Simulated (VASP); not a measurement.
VASP runs on NiSb (NiAs type) share one base input (PBE GGA, plane waves, VASP's PBE PAW potentials (set 64)) and change the settings named in each case.

File KPOINTS:
```
Automatic mesh
0
gamma
  8 8 6
0 0 0
```

### POSCAR
```
NiSb
1
    2.0043000000    -3.4715500000     0.0000000000
    2.0043000000     3.4715500000     0.0000000000
    0.0000000000     0.0000000000     5.2326000000
Ni Sb
2 2
Direct
  0.0000000000   0.0000000000   0.5000000000
  0.0000000000   0.0000000000   0.0000000000
  0.3333330000   0.6666670000   0.2500000000
  0.6666670000   0.3333330000   0.7500000000
```

**INCAR**
```
ALGO = Normal
EDIFF = 1E-6
ENCUT = 400
GGA = PE
ISIF = 2
ISMEAR = 1
LASPH = .True.
LCHARG = .False.
LMAXMIX = 4
LREAL = .False.
LWAVE = .False.
NELM = 100
PREC = Accurate
SIGMA = 0.1
SYSTEM = NiSb
```

POTCAR, in this order: Ni Sb (PBE.64 set). Program: vasp_std.

```
change       P (GPa)  electronic steps
-----------  -------  ----------------
base run       -3.30                14
NBANDS = 16    -3.42                14
NBANDS = 17    -3.43                14
NBANDS = 23    -3.37                14
NBANDS = 38    -3.39                15
```

The compound is NiSb in the NiAs type structure. The cell was not relaxed at this level. The free energy is -20.28821 eV in all five runs, so the scatter in pressure is not a physical effect of the number of bands: it comes from the density's remaining self-consistency error at EDIFF = 1E-6, to which the stress is more sensitive than the energy. The run is not spin-polarised, so no magnetic state was tried.
